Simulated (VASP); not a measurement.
These are PBE GGA, VASP's PBE PAW potentials (set 64) (plane waves; VASP) values and carry that method's errors.

The input files of a VASP run:

**POSCAR**
```
EuS
5.8760160
  0.0000000000   0.5000000298   0.5000000298
  0.5000000298   0.0000000000   0.5000000298
  0.5000000298   0.5000000298   0.0000000000
Eu S
1 1
direct
  0.0000000000   0.0000000000   0.0000000000
  0.5000000000   0.5000000000   0.5000000000
```

INCAR:
```
ALGO = Normal
EDIFF = 1E-6
ENCUT = 520
GGA = PE
ISMEAR = 0
LASPH = .TRUE.
LCHARG = .FALSE.
LMAXMIX = 6
LREAL = .FALSE.
LWAVE = .TRUE.
NELM = 100
PREC = Accurate
SIGMA = 0.05
SYSTEM = EuS
```

### KPOINTS
```
Automatic mesh
0
Gamma
6 6 6
0 0 0
```

POTCAR, in this order: Eu_2 S (PBE.64 set). Program: vasp_std.

What VASP printed:

File OUTCAR:
```
 ion  position               nearest neighbor table
   1  0.000  0.000  0.000-   2 2.94   2 2.94   2 2.94   2 2.94   2 2.94   2 2.94
   2  0.500  0.500  0.500-   1 2.94   1 2.94   1 2.94   1 2.94   1 2.94   1 2.94
  LATTYP: Found a face centered cubic cell.
 ALAT       =     5.8760163506
 Subroutine PRICEL returns:
 Original cell was already a primitive cell.
 Subroutine GETGRP returns: Found 48 space group operations
The static configuration has the point symmetry O_h .
The dynamic configuration has the point symmetry O_h .
 Subroutine INISYM returns: Found 48 space group operations
 Subroutine IBZKPT returns following result:
 Found     16 irreducible k-points:

 Following reciprocal coordinates:
            Coordinates               Weight
  0.000000  0.000000  0.000000      1.000000
  0.166667  0.000000  0.000000      8.000000
  0.333333  0.000000  0.000000      8.000000
  0.500000  0.000000  0.000000      4.000000
  0.166667  0.166667  0.000000      6.000000
  0.333333  0.166667  0.000000     24.000000
  0.500000  0.166667  0.000000     24.000000
 -0.333333  0.166667  0.000000     24.000000
 -0.166667  0.166667  0.000000     12.000000
  0.333333  0.333333  0.000000      6.000000
  0.500000  0.333333  0.000000     24.000000
 -0.333333  0.333333  0.000000     12.000000
  0.500000  0.500000  0.000000      3.000000
  0.500000  0.333333  0.166667     24.000000
 -0.333333  0.333333  0.166667     24.000000
 -0.333333  0.500000  0.166667     12.000000
   k-points           NKPTS =     16   k-points in BZ     NKDIM =     16   number of bands    NBANDS=     11
   number of dos      NEDOS =    301   number of ions     NIONS =      2
   total plane-waves  NPLWV =  32768
   dimension x,y,z NGX =    32 NGY =   32 NGZ =   32
   dimension x,y,z NGXF=    64 NGYF=   64 NGZF=   64
   ions per type =               1   1
   PREC   = accura    normal or accurate (medium, high low for compatibility)
   ISTART =      0    job   : 0-new  1-cont  2-samecut
...
```

File OSZICAR:
```
       N       E                     dE             d eps       ncg     rms          rms(c)
DAV:   1     0.686163313382E+02    0.68616E+02   -0.58964E+03   368   0.112E+03
DAV:   2    -0.434361682037E+01   -0.72960E+02   -0.68567E+02   532   0.294E+02
DAV:   3    -0.108111878657E+02   -0.64676E+01   -0.64169E+01   576   0.626E+01
DAV:   4    -0.109146811939E+02   -0.10349E+00   -0.10317E+00   584   0.742E+00
DAV:   5    -0.109165867803E+02   -0.19056E-02   -0.19051E-02   548   0.865E-01    0.137E+01
DAV:   6    -0.106189131482E+02    0.29767E+00   -0.88967E-01   560   0.566E+00    0.960E+00
DAV:   7    -0.106339375333E+02   -0.15024E-01   -0.17358E-01   592   0.280E+00    0.313E+00
DAV:   8    -0.106366137334E+02   -0.26762E-02   -0.23761E-02   560   0.106E+00    0.121E-01
DAV:   9    -0.106369778573E+02   -0.36412E-03   -0.71426E-04   456   0.228E-01    0.117E-01
DAV:  10    -0.106373033518E+02   -0.32549E-03   -0.47534E-04   442   0.168E-01    0.688E-02
DAV:  11    -0.106372937734E+02    0.95784E-05   -0.67449E-05   584   0.543E-02    0.207E-02
DAV:  12    -0.106372946597E+02   -0.88637E-06   -0.30863E-06   445   0.150E-02
   1 F= -.10637295E+02 E0= -.10637295E+02  d E =-.194658E-10
```

**OUTCAR**
```
------------------------ aborting loop because EDIFF is reached ----------------------------------------
  FORCE on cell =-STRESS in cart. coord.  units (eV):
  Direction    XX          YY          ZZ          XY          YZ          ZX
  --------------------------------------------------------------------------------------
  Total        0.0056358      0.0056358      0.0056358      0.0000000      0.0000000      0.0000000
  in kB        0.1780247      0.1780247      0.1780247      0.0000000      0.0000000      0.0000000
  external PRESSURE =       0.1780247 kB  Pullay stress =       0.0000000 kB
  volume of cell :       50.72
      direct lattice vectors                 reciprocal lattice vectors
     0.000000000  2.938008175  2.938008175    -0.170183325  0.170183325  0.170183325
     2.938008175  0.000000000  2.938008175     0.170183325 -0.170183325  0.170183325
     2.938008175  2.938008175  0.000000000     0.170183325  0.170183325 -0.170183325
  FREE ENERGIE OF THE ION-ELECTRON SYSTEM (eV)
  ---------------------------------------------------
  free  energy   TOTEN  =       -10.6372946597 eV

  energy  without entropy=      -10.6372946597  energy(sigma->0) =      -10.63729466
```
(Selected blocks of OUTCAR.)

The 4f electrons are frozen in the core of the lanthanide potential, so 4f levels, which can set the real gap, and their magnetism are missing.

The compound is EuS in the rock salt structure. It was relaxed first.
